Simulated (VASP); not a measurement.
All values below come from PBE GGA with D3 dispersion (Becke-Johnson damping), VASP's PBE PAW potentials (set 64) (plane waves; VASP).

VASP ran on this input.

File KPOINTS:
```
Automatic mesh
0
Gamma
5 5 1
0 0 0
```

### INCAR
```
LWAVE = .TRUE.
LREAL = Auto   ! projection in real space or not
ALGO = Normal
LASPH = .TRUE.
ISMEAR = 1   ! Methfessel-Paxton
SIGMA = 0.1   ! width (eV)
ENCUT = 350
IVDW = 12   ! D3, Becke-Johnson
IBRION = 2   ! conjugate gradients
DIPOL = 0.5 0.5 0.5
IDIPOL = 3
LDIPOL = .TRUE.
GGA = PE
NSW = 120   ! most ionic steps
EDIFF = 1E-5   ! SCF stop (eV)
SYSTEM = MoS2 on Ru
NELM = 100   ! most electronic steps
PREC = Normal
EDIFFG = -0.03
LMAXMIX = 4
LCHARG = .FALSE.
ISIF = 2   ! forces and stress, cell fixed
NELMIN = 4
SYMPREC = 1E-4
```

POSCAR:
```
MoS2 on Ru
1
    5.4732800000     0.0000000000     0.0000000000
   -2.7366400000     4.7400000000     0.0000000000
    0.0000000000     0.0000000000    27.4934000000
Ru Mo S
16 3 6
Direct
  0.3334649252   0.1684512791   0.2872540059
  0.3357975517   0.1703954606   0.4381863507
  0.1666670000   0.3333330000   0.3607650444
  0.1666670000   0.3333330000   0.5121921215
  0.3315487209   0.6650146461   0.2872540059
  0.3296045394   0.6654030912   0.4381863507
  0.1675193750   0.8343541283   0.3611324455
  0.1667791453   0.8477604656   0.5125591530
  0.8349853539   0.1665350748   0.2872540059
  0.8345969088   0.1642024483   0.4381863507
  0.6668357533   0.3324806250   0.3611324455
  0.6809823203   0.3332208547   0.5125591530
  0.8333330000   0.6666670000   0.2869825759
  0.8333330000   0.6666670000   0.4376208606
  0.6656458717   0.8331642467   0.3611324455
  0.6522395344   0.8190176797   0.5125591530
  0.4995053055   0.3326053683   0.6519619583
  0.8331000628   0.0004946945   0.6519619583
  0.1673946317   0.6668999372   0.6519619583
  0.5007363774   0.6668722236   0.7087698150
  0.5027040639   0.6686561183   0.5936904041
  0.8331277764   0.3338641538   0.7087698150
  0.8313438817   0.3340479456   0.5936904041
  0.1661358462   0.9992636226   0.7087698150
  0.1659520544   0.9972959361   0.5936904041
```

POTCAR, in this order: Ru Mo S (PBE.64 set). Program: vasp_std.

Task: What will the output report for the number of irreducible k-points (NKPTS), largest plane-wave count, number of space-group operations, FFT grid (NGX, NGY, NGZ)?

Result: 
| Quantity | Value |
|---|---|
| number of irreducible k-points (NKPTS) | 5 |
| largest plane-wave count | 10685 |
| number of space-group operations | 3 |
| FFT grid (NGX, NGY, NGZ) | 28 × 28 × 126 |

The cell is a stack of two materials on one in-plane lattice.
